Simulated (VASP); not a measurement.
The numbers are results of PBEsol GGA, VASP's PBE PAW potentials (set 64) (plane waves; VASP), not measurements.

A VASP calculation is set up with these files.

File KPOINTS_OPT:
```
k-points along high-symmetry lines
15
Line-mode
Reciprocal
  0.000000   0.000000   0.000000 ! GAMMA
  0.500000   0.500000   0.000000 ! S

  0.000000   0.000000   0.000000 ! GAMMA
  0.000000   0.000000   0.500000 ! Z

  0.000000   0.000000   0.000000 ! GAMMA
  0.500000   0.000000   0.000000 ! X

  0.000000   0.000000   0.000000 ! GAMMA
  0.000000   0.500000   0.000000 ! Y

  0.000000   0.000000   0.000000 ! GAMMA
  0.500000   0.000000   0.500000 ! U

  0.000000   0.000000   0.000000 ! GAMMA
  0.000000   0.500000   0.500000 ! T

  0.500000   0.500000   0.000000 ! S
  0.500000   0.500000   0.500000 ! R

  0.000000   0.000000   0.500000 ! Z
  0.500000   0.500000   0.500000 ! R
```

### POSCAR
```
Sn
1
    4.6500697768     0.0000000000     0.0000000000
    0.0000000000     4.6970401786     0.0000000000
    0.0000000000     0.0000000000     6.4186009215
Sn
4
Direct
  0.0000000000   0.0000000000   0.9990593170
  0.5000000000   0.0000000000   0.2509406830
  0.5000000000   0.5000000000   0.4990593170
  0.0000000000   0.5000000000   0.7509406830
```

File KPOINTS:
```
Automatic mesh
0
Gamma
5 5 4
0 0 0
```

INCAR:
```
SYSTEM=Sn
PREC=Accurate; ENCUT=400; LREAL=.FALSE.
LASPH=.TRUE.
EDIFF=1E-6; NELM=100; ALGO=Normal
LMAXMIX=4
ISMEAR=0; SIGMA=0.05
GGA=PS
ISIF=2
LWAVE=.TRUE.; LCHARG=.FALSE.; LORBIT=11
```

POTCAR, in this order: Sn_d (PBE.64 set). Program: vasp_std.

What VASP printed:

OSZICAR:
```
       N       E                     dE             d eps       ncg     rms          rms(c)
DAV:   1     0.506243741169E+03    0.50624E+03   -0.25280E+04  1790   0.210E+03
DAV:   2     0.476435864662E+02   -0.45860E+03   -0.45495E+03  1790   0.532E+02
DAV:   3    -0.144986471953E+02   -0.62142E+02   -0.61641E+02  2064   0.191E+02
DAV:   4    -0.169998909203E+02   -0.25012E+01   -0.24977E+01  2046   0.445E+01
DAV:   5    -0.170801078749E+02   -0.80217E-01   -0.80207E-01  2683   0.752E+00    0.445E+00
DAV:   6    -0.169445259484E+02    0.13558E+00   -0.88191E-02  2321   0.336E+00    0.257E+00
DAV:   7    -0.168771640566E+02    0.67362E-01   -0.12931E-01  1930   0.323E+00    0.242E-01
DAV:   8    -0.168794004890E+02   -0.22364E-02   -0.16985E-02  2084   0.143E+00    0.893E-02
DAV:   9    -0.168799588390E+02   -0.55835E-03   -0.94874E-04  2453   0.217E-01    0.337E-02
DAV:  10    -0.168799745911E+02   -0.15752E-04   -0.55054E-05  2261   0.441E-02    0.734E-03
DAV:  11    -0.168799787124E+02   -0.41213E-05   -0.63776E-06  1594   0.134E-02    0.193E-03
DAV:  12    -0.168799790929E+02   -0.38054E-06   -0.88483E-07  1395   0.620E-03
   1 F= -.16879979E+02 E0= -.16879871E+02  d E =-.216555E-03
       N       E                     dE             ncg
       N       E                     dE             ncg
       N       E                     dE             ncg
       N       E                     dE             ncg
       N       E                     dE             ncg
```

File OUTCAR:
```
------------------------ aborting loop because EDIFF is reached ----------------------------------------
  FORCE on cell =-STRESS in cart. coord.  units (eV):
  Direction    XX          YY          ZZ          XY          YZ          ZX
  --------------------------------------------------------------------------------------
  Total        0.0606036     -0.4120516      0.0019988      0.0000000      0.0000000      0.0000000
  in kB        0.6926044     -4.7091015      0.0228430      0.0000000      0.0000000      0.0000000
  external PRESSURE =      -1.3312180 kB  Pullay stress =       0.0000000 kB
  volume of cell :      140.19
      direct lattice vectors                 reciprocal lattice vectors
     4.650069777  0.000000000  0.000000000     0.215050536  0.000000000  0.000000000
     0.000000000  4.697040179  0.000000000     0.000000000  0.212900031  0.000000000
     0.000000000  0.000000000  6.418600922     0.000000000  0.000000000  0.155797192
 POSITION                                       TOTAL-FORCE (eV/Angst)
 -----------------------------------------------------------------------------------
      0.00000      0.00000      6.41256         0.000000      0.000000      0.005617
      2.32503      0.00000      1.61069         0.000000     -0.000000     -0.005617
      2.32503      2.34852      3.20326         0.000000      0.000000      0.005617
      0.00000      2.34852      4.81999         0.000000      0.000000     -0.005617
 -----------------------------------------------------------------------------------
    total drift:                                0.000000     -0.000000      0.000000
  FREE ENERGIE OF THE ION-ELECTRON SYSTEM (eV)
  ---------------------------------------------------
  free  energy   TOTEN  =       -16.8799790929 eV

  energy  without entropy=      -16.8797625376  energy(sigma->0) =      -16.87987082

 total charge

# of ion       s       p       d       tot
------------------------------------------
    1        1.165   1.188   9.967  12.320
    2        1.165   1.188   9.967  12.320
    3        1.165   1.188   9.967  12.320
    4        1.165   1.188   9.967  12.320
--------------------------------------------------
tot          4.658   4.754  39.869  49.281
```
(Selected blocks of OUTCAR.)

The compound is Sn in the diamond structure, grey tin, stable below 13 °C. This cell is a periodic bulk model of a (001) film, without surfaces, held at an in-plane strain of -1 % along x and 0 % along y, both counted from an in-plane length of 4.697 Å. That length is not the stress-free one at these settings: the nominally unstrained y axis carries a tension of 4.7 kB, so the stresses are not those of a 1 % compression of relaxed grey tin.
